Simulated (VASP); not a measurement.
Computed with PBE GGA with spin-orbit coupling, VASP's PBE PAW potentials (set 64) (plane waves; VASP).

VASP input:

**INCAR**
```
SYSTEM = SbPt
PREC = Accurate; ENCUT = 300; LREAL = F
LASPH = T
EDIFF = 1E-6; NELM = 100; ALGO = Normal
LMAXMIX = 6
ISMEAR = -1; SIGMA = 0.1
GGA = PE; GGA_COMPAT = F
MAGMOM = 12*0.0; LSORBIT = T; LNONCOLLINEAR = T
ISIF = 2
LWAVE = F; LCHARG = F; LORBIT = 11
```

KPOINTS:
```
Regular mesh
0
Gamma
3 3 3
0 0 0
```

**POSCAR**
```
SbPt
1
    2.5527390000    -6.7457040000     0.0000000000
    2.5527390000     6.7457040000     0.0000000000
    0.0000000000     0.0000000000     5.0307350000
Sb Pt
2 2
Direct
  0.5640000000   0.4360000000   0.2500000000
  0.4360000000   0.5640000000   0.7500000000
  0.8547500000   0.1452500000   0.2500000000
  0.1452500000   0.8547500000   0.7500000000
```

POTCAR, in this order: Sb Pt (PBE.64 set). Program: vasp_ncl.

What VASP printed:

**OSZICAR**
```
       N       E                     dE             d eps       ncg     rms          rms(c)
DAV:   1     0.118687229736E+03    0.11869E+03   -0.81364E+03   608   0.820E+02
DAV:   2    -0.148036353337E+01   -0.12017E+03   -0.11383E+03   756   0.168E+02
DAV:   3    -0.131504976135E+02   -0.11670E+02   -0.10211E+02   834   0.479E+01
DAV:   4    -0.137282484847E+02   -0.57775E+00   -0.56198E+00   826   0.105E+01
DAV:   5    -0.137470132553E+02   -0.18765E-01   -0.18694E-01   848   0.176E+00    0.400E+00
DAV:   6    -0.136548032997E+02    0.92210E-01   -0.54769E-01   796   0.367E+00    0.336E+00
DAV:   7    -0.135709504106E+02    0.83853E-01   -0.54052E-01   684   0.470E+00    0.193E+00
DAV:   8    -0.135443787578E+02    0.26572E-01   -0.49691E-02   686   0.142E+00    0.112E+00
DAV:   9    -0.135467180240E+02   -0.23393E-02   -0.15948E-02   678   0.698E-01    0.572E-01
DAV:  10    -0.135472487043E+02   -0.53068E-03   -0.42926E-03   676   0.432E-01    0.836E-02
DAV:  11    -0.135473001394E+02   -0.51435E-04   -0.16991E-04   836   0.704E-02    0.480E-02
DAV:  12    -0.135473621413E+02   -0.62002E-04   -0.64628E-05   656   0.532E-02    0.275E-02
DAV:  13    -0.135473708745E+02   -0.87331E-05   -0.29550E-05   680   0.353E-02    0.520E-03
DAV:  14    -0.135473725499E+02   -0.16755E-05   -0.33791E-06   654   0.996E-03    0.296E-03
DAV:  15    -0.135473731172E+02   -0.56725E-06   -0.52048E-07   356   0.433E-03
   1 F= -.13547373E+02 E0= -.13419590E+02  d E =-.255567E+00  mag=     0.0000    -0.0000    -0.0000
```

OUTCAR:
```
------------------------ aborting loop because EDIFF is reached ----------------------------------------
  FORCE on cell =-STRESS in cart. coord.  units (eV):
  Direction    XX          YY          ZZ          XY          YZ          ZX
  --------------------------------------------------------------------------------------
  Total      -10.6890053     -9.8266573    -10.0833156      0.0000000     -0.0000000      0.0000000
  in kB      -98.8445536    -90.8701537    -93.2435531      0.0000000     -0.0000000      0.0000000
  external PRESSURE =     -94.3194201 kB  Pullay stress =       0.0000000 kB
  volume of cell :      173.26
      direct lattice vectors                 reciprocal lattice vectors
     2.552739000 -6.745704000  0.000000000     0.195868046 -0.074121248  0.000000000
     2.552739000  6.745704000  0.000000000     0.195868046  0.074121248  0.000000000
     0.000000000  0.000000000  5.030735000     0.000000000  0.000000000  0.198778111
 POSITION                                       TOTAL-FORCE (eV/Angst)
 -----------------------------------------------------------------------------------
      2.55274     -0.86345      1.25768         0.000000     -0.181370      0.000000
      2.55274      0.86345      3.77305         0.000000      0.181370      0.000000
      2.55274     -4.78608      1.25768         0.000000     -0.656668      0.000000
      2.55274      4.78608      3.77305         0.000000      0.656668     -0.000000
 -----------------------------------------------------------------------------------
    total drift:                               -0.000000     -0.000000      0.000000
  FREE ENERGIE OF THE ION-ELECTRON SYSTEM (eV)
  ---------------------------------------------------
  free  energy   TOTEN  =       -13.5473731172 eV

  energy  without entropy=      -13.2918061957  energy(sigma->0) =      -13.41958966

 total charge

# of ion       s       p       d       tot
------------------------------------------
    1        1.257   0.948   0.019   2.224
    2        1.257   0.948   0.019   2.224
    3        0.509   0.044   8.092   8.645
    4        0.509   0.044   8.092   8.645
--------------------------------------------------
tot          3.531   1.985  16.222  21.738

 magnetization (x)

# of ion       s       p       d       tot
------------------------------------------
    1        0.000   0.000   0.000   0.000
    2        0.000   0.000   0.000   0.000
    3        0.000   0.000   0.000   0.000
    4        0.000   0.000   0.000   0.000
--------------------------------------------------
tot          0.000   0.000   0.000   0.000

 magnetization (y)

# of ion       s       p       d       tot
------------------------------------------
    1        0.000   0.000   0.000   0.000
    2        0.000   0.000   0.000   0.000
    3        0.000   0.000   0.000   0.000
    4        0.000   0.000   0.000   0.000
--------------------------------------------------
tot          0.000   0.000   0.000   0.000

 magnetization (z)

# of ion       s       p       d       tot
------------------------------------------
    1        0.000   0.000   0.000   0.000
    2        0.000   0.000   0.000   0.000
    3        0.000   0.000   0.000   0.000
    4        0.000   0.000   0.000   0.000
--------------------------------------------------
tot          0.000   0.000   0.000   0.000

 Ion:    1  E_soc:     -0.1452272

 Ion:    2  E_soc:     -0.1452272

 Ion:    3  E_soc:     -0.7199276

 Ion:    4  E_soc:     -0.7199276
```
(Selected blocks of OUTCAR.)

### OUTCAR
```
 val. band max:        1.5421746216   @ k =   0.3333  -0.0000   0.3333

 cond. band min:       1.7088550709   @ k =  -0.3333   0.3333   0.3333


 Fermi energy:         1.6658999339

 k-point     1 :       0.0000    0.0000    0.0000
  band No.  band energies     occupation
      1      -8.3261      1.00000
      2      -8.3261      1.00000
      3      -5.4279      1.00000
      4      -5.4279      1.00000
      5      -0.8409      1.00000
      6      -0.8409      1.00000
      7      -0.4250      1.00000
      8      -0.4250      1.00000
      9      -0.2872      1.00000
     10      -0.2872      1.00000
     11      -0.1412      1.00000
     12      -0.1412      1.00000
     13      -0.1291      1.00000
     14      -0.1291      1.00000
     15       0.0218      1.00000
     16       0.0218      1.00000
     17       0.1697      1.00000
     18       0.1697      1.00000
     19       0.8522      0.99971
     20       0.8522      0.99971
     21       1.1200      0.99576
     22       1.1200      0.99576
     23       1.1673      0.99321
     24       1.1673      0.99321
     25       1.2102      0.98962
     26       1.2102      0.98962
     27       1.2183      0.98874
     28       1.2183      0.98874
     29       1.4092      0.92871
     30       1.4092      0.92871
     31       1.8149      0.18387
     32       1.8149      0.18387
     33       1.8469      0.14058
     34       1.8469      0.14058
     35       2.8367      0.00001
     36       2.8367      0.00001
     37       3.4177      0.00000
     38       3.4177      0.00000

 k-point     2 :       0.3333   -0.0000    0.0000
  band No.  band energies     occupation
      1      -8.2354      1.00000
      2      -8.2354      1.00000
      3      -5.3620      1.00000
      4      -5.3620      1.00000
      5      -1.3251      1.00000
      6      -1.3251      1.00000
      7      -0.9146      1.00000
      8      -0.9146      1.00000
      9      -0.2108      1.00000
     10      -0.2108      1.00000
...
```

At this cut-off the stress carries a Pulay error, which pulls relaxed volumes low.

The structure was generated: SbPt was put into an ordered model structure, which need not be its known phase. The cell was not relaxed at this level. The k-mesh is coarse (spacing up to 0.44 per Å, 2π included), so the numbers may not be converged in it. The run is one of a series of settings (GGA_COMPAT = .FALSE., LNONCOLLINEAR = .TRUE., LSORBIT = .TRUE., MAGMOM = 0.0 0.0 0.0 0.0 0.0 0.0 0.0 0.0 0.0 0.0 0.0 0.0, program vasp_ncl against the base run), some of them coarse on purpose.
